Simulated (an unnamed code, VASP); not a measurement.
# Hf2P2SNO (Hf2NOS MXene under blue phosphorene, AB) in two plane-wave programs

Wanted: the spread between two codes on one cell, functional and k mesh. Of the first pair: The structure shown is the start of the unnamed-code relaxation below; VASP solves that cell, so the two are compared at the walk's first step.

Calculated with the unnamed code; plane waves, with VASP 6.6.1 beside it; PBE with D3(BJ).

### Step 1. The starting structure

The cell holds 7 atoms: 1 S, 2 Hf, 1 N, 1 O and 2 P. Cell: a = 3.249 Å, b = 3.249 Å, c = 50.827 Å, α = 90.0°, β = 90.0°, γ = 120.0°. Vacuum lies along c.

### Step 2. The unnamed code: relaxation, PBE with D3(BJ)

The unnamed code runs on its default PAW (the set named soft_2) files.

The two programs are compared at the cell with which this relaxation starts, whose forces are those of its first step.

File input.yaml:

```yaml
crystal:
  lattice:
    - [3.24875, 0.0, 0.0]
    - [-1.624375, 2.8135000305, 0.0]
    - [0.0, 0.0, 50.8265260475]
  atoms:
    - { symbol: S, position: [0.3333333333, 0.6666666667, 0.4023489621] }
    - { symbol: Hf, position: [0.6666666667, 0.3333333333, 0.4388394541], spin: 1.0 }
    - { symbol: "N", position: [0.0, 0.0, 0.4638173521] }
    - { symbol: Hf, position: [0.3333333333, 0.6666666667, 0.48879525], spin: 1.0 }
    - { symbol: O, position: [0.6666666667, 0.3333333333, 0.5132462923] }
    - { symbol: P, position: [0.0, 0.0, 0.5732543282] }
    - { symbol: P, position: [0.6666666667, 0.3333333333, 0.5976510379] }
  periodic: [true, true, false]
magnetization:
  spin_polarized: true
kpoints:
  mp_grid: { grid: [12, 12, 1] }
hamiltonian:
  xc: pbe
  dispersion: d3bj
scf:
  occupations: { method: fermi_dirac, width: 0.05 }
  convergence: { dr2_threshold: 1.0e-09 }
relax:
  f_tol: 0.004
  max_steps: 90
  cell: {}
output:
  write_potential: true
  write_density: true
  volumetric_format: npy
```

On the command line:

```bash
$ dft run input.yaml --threads 4 --pin off --max-ram 6144MiB --backend cpu --events-out ev --progress --plain --runs-dir out
```

Numbers of over 12 decimals in the logs are rounded to 6 here.

What it wrote:

```text
Warning: relax.cell: scf.convergence.dr2_threshold = 1e-9 eV is looser than the 1.76292914547e-10 eV advised for a relaxation that steers and ends on the stress (1e-10 eV for each atom of the cell: 7, times the square of relax.cell.stress_2d_tol = 0.05 N/m over 19.9 Å (the atoms' height at the walk's start and 5 Å past either face), 2.509e-2 GPa, over a crystal's default 0.05). What an SCF threshold leaves in a stress goes as its square root, and in the free energy as the threshold itself, and one threshold admits the most on a small cell: [figures from the program's tests cut] Set scf.convergence.dr2_threshold to 1.76292914547e-10 eV or tighter. [rest of the remark cut]
Engine: dft, aarch64-unknown-linux-gnu
Pseudopotentials: kind: paw
Pseudopotential: S, paw, valence charge 6, recommended cutoff 420 eV (normal), S.paw
Pseudopotential: Hf, paw, valence charge 26, recommended cutoff 420 eV (normal), Hf.paw
Pseudopotential: N, paw, valence charge 5, recommended cutoff 420 eV (normal), N.paw
Pseudopotential: O, paw, valence charge 6, recommended cutoff 420 eV (normal), O.paw
Pseudopotential: P, paw, valence charge 5, recommended cutoff 420 eV (normal), P.paw
Functional definition: PBE
  parameter kappa = 0.804
  parameter beta = 0.066725
  exchange = pbe_x(kappa = kappa, mu = beta*pi^2/3)
  correlation = pbe_c(beta = beta)
Crystal: 7 atoms, lattice volume = 464.573 Å³
Basis set: ecut = 420 eV, 9229 PW (Γ), exchange–correlation on 48×48×720 points (8 copies of the dense FFT grid, shifted against one another)
Bands: 49, of which v1, the nominal top of the filled ones, is band 40 counted from 1 (39 counted from 0)
Symmetry: 6 space group operations
Space group: P3m1 (ITA 156), of the structure as read, at distance tolerance 7.7e-5 Å
Magnetic group: BNS 156.49 (UNI 1279), of the structure as read, at distance tolerance 7.7e-5 Å
k-points: 19 of 144 (time reversal used)
Non-local potential: S, projectors of the file, l = 0: 2, l = 1: 2, l = 2: 2
Non-local potential: Hf, projectors of the file, l = 0: 3, l = 1: 2, l = 2: 2, l = 3: 3
Non-local potential: N, projectors of the file, l = 0: 2, l = 1: 2, l = 2: 1
Non-local potential: O, projectors of the file, l = 0: 2, l = 1: 2, l = 2: 1
Non-local potential: P, projectors of the file, l = 0: 2, l = 1: 2, l = 2: 2
PAW form: soft (Blöchl's): semilocal exchange-correlation on the pseudo side does not see the compensation charge
PAW one-centre angular grid: S, 110 points (default); XC on 64 Gauss nodes
PAW one-centre angular grid: Hf, 590 points (default); XC on 64 Gauss nodes
PAW one-centre angular grid: N, 110 points (default); XC on 64 Gauss nodes
PAW one-centre angular grid: O, 110 points (default); XC on 64 Gauss nodes
PAW one-centre angular grid: P, 110 points (default); XC on 64 Gauss nodes
Starting moments: Σ|m| = 2 μB on 2 of 7 sites
Initial wavefunctions: pseudopotential atomic-orbital guess
Functional: x = pbe(κ = 0.804, μ = 0.219515), c = pbe(β = 0.066725)
SCF iter   1: F=—  HF=-34819.857760 eV  |F-HF|=—  |Δ(HF+E_count)|=         —  Δρ=2.69e-2 (↑2.69e-2 ↓2.64e-2)  dr2=2.33e1  dr2_m=1.61e-1  M=0.380 μB ∫|m|=0.630 μB  β_m=0.30  ethr=3.10e-3  ⟨swp⟩=14.7  Hψ=12713  notcnv=0  defer=3
Mixer restart at iter 1: flushing history
preconditioner: auto → LDOS  [metal: Δε(μ)=0.074 eV  Ē_g=12.275 eV  σ=0.050 eV  W_gap=0.35  n_scr=32 (ndim 8)  ℏωp=13.7 eV  f_vac=0.731  D(μ)=3.32/eV (n_scr^D=18)]
spin=Collinear: LDOS preconditioning applied to the charge; magnetization (m = ρ↑ − ρ↓) channel mixes plain (no charge-response kernel on spin).
SCF iter   2: F=—  HF=-34816.382988 eV  |F-HF|=—  |Δ(HF+E_count)|=    3.47e0  Δρ=1.14e-2 (↑1.14e-2 ↓1.03e-2)  dr2=3.14e0  dr2_m=8.48e-2  M=0.333 μB ∫|m|=0.552 μB  β_m=0.38  ethr=3.10e-3  ⟨swp⟩=4.1  Hψ=4522  notcnv=0  defer=134
SCF iter   3: F=—  HF=-34815.951254 eV  |F-HF|=—  |Δ(HF+E_count)|=   4.32e-1  Δρ=5.20e-3 (↑5.20e-3 ↓4.59e-3)  dr2=2.22e-1  dr2_m=2.47e-2  M=0.281 μB ∫|m|=0.413 μB  β_m=0.55  ethr=3.10e-3  ⟨swp⟩=3.2  Hψ=3654  notcnv=0  defer=137
SCF iter   4: F=—  HF=-34816.039980 eV  |F-HF|=—  |Δ(HF+E_count)|=         —  Δρ=1.85e-3 (↑1.85e-3 ↓1.59e-3)  dr2=1.87e-2  dr2_m=6.52e-3  M=0.077 μB ∫|m|=0.151 μB  β_m=0.55  ethr=2.81e-4  ⟨swp⟩=3.5  Hψ=4382  notcnv=0  defer=141
[...]
SCF iter   6: F=-34816.953489 eV  HF=-34816.953488 eV  |F-HF|=5.21e-7  |Δ(HF+E_count)|=   8.30e-7  Δρ=1.01e-7 (↑9.96e-8 ↓1.01e-7)  dr2=1.18e-10  dr2_m=1.56e-12  M=-0.000 μB ∫|m|=0.000 μB  ethr=1.27e-12  ⟨swp⟩=18.1  Hψ=17720  notcnv=0
the starting moments were not kept: the SCF closed with an absolute magnetisation of 4.4e-6 μB, where they sum to 2 μB in size (2 sites). That is at most 0.1 of that sum. Measured as dr2_m measures the in/out step, that magnetisation stands 1.3e-12 eV from none, at or under the dr2_threshold of 1.0e-9 eV: it is no larger than a step whose dr2_m would equal this threshold.
SCF 11 converged in 6 iterations: F = -34816.953489 eV  dr2 = 1.18e-10
relax step  11: F+E_penalty+E_count = -34816.95348861 eV  Δ(F+E_penalty+E_count) = -1.224e-4 eV  max|allowed force component| = 3.252e-3 eV/Å  Δτ_max = 0.0000 Å  P = -0.031 N/m  Ω = 474.187 Å³  fix = [c, alpha, beta]  reactions: c -0.000 N/m  stress off target by 3.06e-2 N/m on what of the cell is left free  SCF on the basis re-selected at this cell (its energy is not comparable with the rows above)  (6 SCF iters)
basis re-selected at this cell: Δ(F+E_penalty+E_count) = -1.224e-4 eV, ΔP = +0.001 N/m vs the last step (what re-selecting the basis moved, of the pressure what is left beyond the Pulay correction that the steps carried, after the strain that the cell walked since its last selection, with what the two solves' SCF thresholds leave and, on support functions, any second-order correction that the steps lacked; it is no m [...]
WARN: The output density's exchange-correlation potential varies sharply where the density is thin. Do not read a vacuum level from v_tot or v_xc, or from such a field of the output density. On a cell that repeats whose density bears no net charge and no dipole along the vacuum's axis use v_es (v_loc + v_h of the components); under efield.dipole_correction with no amplitude use v_es + v_field, which holds any externa [...]
SCF converged after 6 iterations
Magnetization: -0.0000 μB (39.5000 up, 39.5000 down)
Absolute magnetization: 0.0000 μB (∫|ρ↑−ρ↓|, with the PAW one-centre terms)
Spin contamination: 0.0000 ħ² per cell (⟨S²⟩ above its minimum at these occupations)
Per-site moments (μB) at R_I (Å): [(-6.645388349108411e-9, 1.021065), (-6.645123392300944e-7, 0.959594), (4.50881354515119e-7, 0.943295), (-4.3472140624283787e-7, 0.874277), (-5.0998943518110483e-8, 0.874277), (-1.0044836888469135e-9, 0.933386), (-8.312892270646612e-10, 0.933386)]
Free energy (F): -34816.953489 eV
Harris-Foulkes:  -34816.953488 eV  (|F-HF|=5.21e-7)
Internal energy: -34816.937278 eV  (E = F + TS)
E sigma→0 (E₀):  -34816.945383 eV
Entropy (-TS):   -0.016210 eV (-2.316 meV/atom)
Fermi energy:    -4.991565 eV
--- Per-component energies (eV) ---
  E_band       = -1626.404818
  E_kinetic    = 1398.929217
  E_local      = -614036.777093  (includes V_loc(G=0)·N_el)
  E_nonlocal   = -2297.254053
  E_hartree    = 305724.267136
  E_xc         = -954.750933
  E_vxc        = -912.981170  (∫ρ·V_xc dr)
  E_paw        = -15878.843470  (= ΣΔE_a)
  E_vpaw       = 2773.138709  (= ΣTr[D̂ρ^β])
  E_aug_tail   = 0.002549  (compensation charges beyond the density's cutoff)
  E_ewald      = 291229.376590
  E_disp       = -1.887221  (pairwise vdW)
  E_smearing   = -0.016210  (= −TS)
  E_closure    = -0.000000  (closes the sum)
  Σ components = -34816.953489   (vs F -34816.953489, Δ=0.00e0)
--- Forces (eV/Å), atoms counted from 1 ---
  atom   1  S      0.00000000     0.00000000    -0.00057518
  atom   2  Hf    -0.00000000     0.00000000     0.00089187
  atom   3  N      0.00000000    -0.00000000    -0.00003587
  atom   4  Hf     0.00000000    -0.00000000     0.00317764
  atom   5  O      0.00000000    -0.00000000    -0.00325228
  atom   6  P      0.00000000     0.00000000     0.00040622
  atom   7  P      0.00000000    -0.00000000    -0.00061639
  max |Σ_I F_I| component: 3.98e-6 eV/Å
--- 2D stress c σ (N/m, compression-positive) ---
       -0.030570      -0.000000       0.000000
        0.000000      -0.030570       0.000000
        0.000000       0.000000      -0.000000
  P = ½ c Tr σ = -0.0306 N/m
--- Band table (eV; the first three rows and the last of 38) ---
  k-point 0 ↑: bands = [... 36 lower, -6.7539, -6.0817, -6.0817, -4.3360, -4.2873, -4.2873, -3.1227, -2.8395, ... 5 higher]
  k-point 1 ↑: bands = [... 36 lower, -6.7930, -6.4431, -6.2433, -4.5581, -4.0178, -3.9930, -3.0613, -2.9497, ... 5 higher]
  k-point 2 ↑: bands = [... 36 lower, -7.0736, -6.6156, -6.4992, -5.0101, -3.7065, -3.5640, -3.4972, -2.7966, ... 5 higher]
  k-point 18 ↓: bands = [... 36 lower, -8.3160, -8.2565, -8.0373, -4.5161, -3.6889, -3.4813, -2.8135, -1.8434, ... 5 higher]
  the weakly bound empty levels are not read free of the cell's end (no_gap_told)
--- Relaxed structure (9 steps of the walk, 9 accepted, 2 SCFs on fresh bases) ---
  F+E_penalty+E_count = -34816.95348861 eV   max|allowed force component| = 3.252e-3 eV/Å   (the final SCF, on the basis selected at the relaxed cell)
  cell:  # Å, volume = 474.1866 Å³
    - [3.282193, 0.0, 0]
    - [-1.641097, 2.842463, 0]
    - [0, 0, 50.8265260475]
  atoms:
    - { symbol: S, position: [0.333333, 0.666667, 0.408769] }
    - { symbol: Hf, position: [0.666667, 0.333333, 0.440102] }
    - { symbol: N, position: [1.8006728448945157e-17, 7.401486830888381e-17, 0.466649] }
    - { symbol: Hf, position: [0.333333, 0.666667, 0.491833] }
    - { symbol: O, position: [0.666667, 0.333333, 0.510510] }
    - { symbol: P, position: [8.504349216948275e-18, 7.401486830888229e-17, 0.567880] }
    - { symbol: P, position: [0.666667, 0.333333, 0.592210] }
```

Run time: 6.8 min. Hardware: 4 threads of Arm Neoverse V1, shared host; peak memory 1.3 GiB.

[end of part 1 of 2]

[Lines on the potential files, build, host, timing and source positions are cut from VASP's logs without a mark.]

[Logs are printed without paths, hosts, clocks, repeated set-up lines and the standing remarks that a program may print on its own settings, such as how far it seeks lower states.]

[Hosts, paths, dates, database ids (printed as entryN), source tags and the programs' standing remarks are cut or masked in the printed files.]

[VASP runs that did not converge can be left out without a line of their own.]
